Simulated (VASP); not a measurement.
All values below come from r2SCAN meta-GGA, VASP's PBE PAW potentials (set 64) (plane waves; VASP 6.6.1).

The input files of a VASP run:

**INCAR**
```
! general
SYSTEM   =  NaYS2
PREC     =  Accurate
ENCUT    =  400
LREAL    =  F   ! projection in real space or not
LASPH    =  T

! electronic loop
EDIFF    =  1E-7   ! SCF stop (eV)
NELM     =  100
ALGO     =  Normal
LMAXMIX  =  4
LMIXTAU  =  T

! smearing
ISMEAR   =  -5   ! tetrahedra, Bloechl

! functional
METAGGA  =  R2SCAN

! ions
ISIF     =  2   ! forces and stress, cell fixed

! output
LWAVE    =  F
LCHARG   =  F
LORBIT   =  11   ! lm-projected
NEDOS    =  601

! other
LEFG     =  T
```

POSCAR:
```
NaYS2
6.9914930
  0.2840284317   0.1639839241   0.9446889673
 -0.2840284317   0.1639839241   0.9446889673
  0.0000000000  -0.3279678483   0.9446889673
Na Y S
1 1 2
Cart
  0.0000000000   0.0000000000   0.0000000000
  0.0000000000   0.0000000000   1.4170334510
 -0.0000000000   0.0000000000   0.6886551607
  0.0000000000   0.0000000000   2.1454117413
```

**KPOINTS_OPT**
```
k-points along high-symmetry lines
8
Line-mode
Reciprocal
  0.000000   0.000000   0.000000 ! GAMMA
  0.500000   0.500000   0.500000 ! T

  0.500000   0.500000   0.500000 ! T
  0.813181   0.186819   0.500000 ! H_2

  0.500000  -0.186818   0.186818 ! H_0
  0.500000   0.000000   0.000000 ! L

  0.500000   0.000000   0.000000 ! L
  0.000000   0.000000   0.000000 ! GAMMA

  0.000000   0.000000   0.000000 ! GAMMA
  0.343409  -0.343409   0.000000 ! S_0

  0.656591   0.000000   0.343409 ! S_2
  0.500000   0.000000   0.500000 ! F

  0.500000   0.000000   0.500000 ! F
  0.000000   0.000000   0.000000 ! GAMMA
```

**KPOINTS**
```
Automatic mesh
0
Gamma
7 7 7
0 0 0
```

POTCAR, in this order: Na_pv Y_sv S (PBE.64 set). Program: vasp_std.

The run wrote:

### OSZICAR
```
       N       E                     dE             d eps       ncg     rms          rms(c)
DAV:   1     0.164946125623E+03    0.16495E+03   -0.13333E+04  1800   0.132E+03
DAV:   2    -0.361597520205E+02   -0.20111E+03   -0.19284E+03  1979   0.336E+02
DAV:   3    -0.546058953676E+02   -0.18446E+02   -0.18150E+02  2807   0.884E+01
DAV:   4    -0.556346187439E+02   -0.10287E+01   -0.10246E+01  2474   0.162E+01
DAV:   5    -0.556756814617E+02   -0.41063E-01   -0.41024E-01  2521   0.275E+00    0.296E+01
DAV:   6    -0.508521069336E+02    0.48236E+01   -0.49204E+00  2126   0.144E+01    0.217E+01
DAV:   7    -0.460765376141E+02    0.47756E+01   -0.22202E+00  1936   0.119E+01    0.468E+00
DAV:   8    -0.495358999029E+02   -0.34594E+01   -0.22060E+00  1837   0.107E+01    0.641E+00
DAV:   9    -0.492473308428E+02    0.28857E+00   -0.59383E-01  2157   0.744E+00    0.312E+00
DAV:  10    -0.484614207366E+02    0.78591E+00   -0.41900E-01  1774   0.478E+00    0.717E-01
DAV:  11    -0.484699726559E+02   -0.85519E-02   -0.11483E-02  2613   0.759E-01    0.372E-01
DAV:  12    -0.484767352036E+02   -0.67625E-02   -0.42992E-03  1870   0.731E-01    0.390E-01
DAV:  13    -0.484653899490E+02    0.11345E-01   -0.14314E-02  1762   0.106E+00    0.108E+00
DAV:  14    -0.484788511339E+02   -0.13461E-01   -0.71124E-03  1890   0.759E-01    0.642E-01
DAV:  15    -0.484823042149E+02   -0.34531E-02   -0.16211E-03  1918   0.391E-01    0.437E-01
DAV:  16    -0.484832192086E+02   -0.91499E-03   -0.69486E-04  2081   0.228E-01    0.255E-01
DAV:  17    -0.484831622414E+02    0.56967E-04   -0.21819E-04  2257   0.123E-01    0.258E-01
DAV:  18    -0.484831726369E+02   -0.10395E-04   -0.90758E-05  2097   0.642E-02    0.172E-01
DAV:  19    -0.484832342639E+02   -0.61627E-04   -0.46130E-05  2093   0.528E-02    0.908E-02
DAV:  20    -0.484832767757E+02   -0.42512E-04   -0.43198E-05  1792   0.679E-02    0.389E-02
DAV:  21    -0.484832762510E+02    0.52475E-06   -0.22115E-06  2596   0.114E-02    0.336E-02
DAV:  22    -0.484832726544E+02    0.35966E-05   -0.10720E-06  2814   0.757E-03    0.177E-02
DAV:  23    -0.484832703197E+02    0.23347E-05   -0.27007E-07  1587   0.398E-03    0.145E-02
DAV:  24    -0.484832688602E+02    0.14595E-05   -0.42222E-07  1817   0.616E-03    0.466E-03
DAV:  25    -0.484832685598E+02    0.30039E-06   -0.60716E-08  1058   0.209E-03    0.346E-03
DAV:  26    -0.484832681841E+02    0.37568E-06   -0.46022E-08  1019   0.208E-03    0.170E-03
DAV:  27    -0.484832681382E+02    0.45882E-07   -0.22620E-08   986   0.125E-03
   1 F= -.48483268E+02 E0= -.48483268E+02  d E =0.000000E+00
       N       E                     dE             ncg
       N       E                     dE             ncg
```

**OUTCAR**
```
------------------------ aborting loop because EDIFF is reached ----------------------------------------
  FORCE on cell =-STRESS in cart. coord.  units (eV):
  Direction    XX          YY          ZZ          XY          YZ          ZX
  --------------------------------------------------------------------------------------
  Total       -0.0058005     -0.0058005      0.0167499      0.0000000      0.0000000      0.0000000
  in kB       -0.1030062     -0.1030062      0.2974479      0.0000000      0.0000000      0.0000000
  external PRESSURE =       0.0304785 kB  Pullay stress =       0.0000000 kB
  volume of cell :       90.22
      direct lattice vectors                 reciprocal lattice vectors
     1.985782792  1.146492458  6.604786302     0.251789874  0.145370923  0.050468451
    -1.985782792  1.146492458  6.604786302    -0.251789874  0.145370923  0.050468451
     0.000000000 -2.292984915  6.604786302     0.000000000 -0.290741846  0.050468451
 POSITION                                       TOTAL-FORCE (eV/Angst)
 -----------------------------------------------------------------------------------
      0.00000      0.00000      0.00000        -0.000000      0.000000      0.000000
      0.00000      0.00000      9.90718         0.000000      0.000000      0.000000
      0.00000      0.00000      4.81473        -0.000000      0.000000      0.011436
      0.00000      0.00000     14.99963        -0.000000     -0.000000     -0.011436
 -----------------------------------------------------------------------------------
    total drift:                                0.000000      0.000000      0.000000
  FREE ENERGIE OF THE ION-ELECTRON SYSTEM (eV)
  ---------------------------------------------------
  free  energy   TOTEN  =       -48.4832681382 eV

  energy  without entropy=      -48.4832681382  energy(sigma->0) =      -48.48326814

 total charge

# of ion       s       p       d       f       tot
--------------------------------------------------
    1        0.039   5.982   0.000   0.000   6.021
    2        2.168   6.401   0.839   0.069   9.477
    3        1.308   2.499   0.000   0.000   3.807
    4        1.308   2.499   0.000   0.000   3.807
--------------------------------------------------
tot          4.822  17.381   0.839   0.069  23.111
```
(Selected blocks of OUTCAR.)

**OUTCAR**
```
 val. band max:        1.9489170276   @ k =   0.0000   0.0000   0.0000

 cond. band min:       4.7123307199   @ k =  -0.4286  -0.4286   0.1429


 Fermi energy:         1.9908251729

 k-point     1 :       0.0000    0.0000    0.0000
  band No.  band energies     occupation
      1     -40.7591      2.00000
      2     -21.1322      2.00000
      3     -21.1206      2.00000
      4     -21.1206      2.00000
      5     -20.1707      2.00000
      6     -20.0085      2.00000
      7     -20.0085      2.00000
      8     -10.0279      2.00000
      9      -9.0748      2.00000
     10      -1.3164      2.00000
     11       0.3516      2.00000
     12       0.3516      2.00000
     13       1.8390      2.00000
     14       1.9489      2.00000
     15       1.9489      2.00000
     16       5.9287      0.00000
     17       5.9287      0.00000
     18       6.4070      0.00000
     19       6.9134      0.00000

 k-point     2 :       0.1429   -0.0000    0.0000
  band No.  band energies     occupation
      1     -40.7564      2.00000
      2     -21.1310      2.00000
      3     -21.1237      2.00000
      4     -21.1212      2.00000
      5     -20.1591      2.00000
      6     -20.0551      2.00000
      7     -20.0177      2.00000
      8      -9.8772      2.00000
      9      -9.1089      2.00000
     10      -1.0856      2.00000
     11       0.0939      2.00000
     12       0.4005      2.00000
     13       1.1774      2.00000
     14       1.7259      2.00000
     15       1.8576      2.00000
     16       5.7830      0.00000
     17       6.3332      0.00000
     18       6.5742      0.00000
     19       7.4341      0.00000

 k-point     3 :       0.2857   -0.0000   -0.0000
  band No.  band energies     occupation
      1     -40.7505      2.00000
      2     -21.1310      2.00000
      3     -21.1284      2.00000
      4     -21.1228      2.00000
      5     -20.1605      2.00000
      6     -20.1293      2.00000
      7     -20.0381      2.00000
...
```

The structure comes from a computed database's NaYS2 entry (R-3m); how it stands against other phases isn't given here. It was relaxed first.
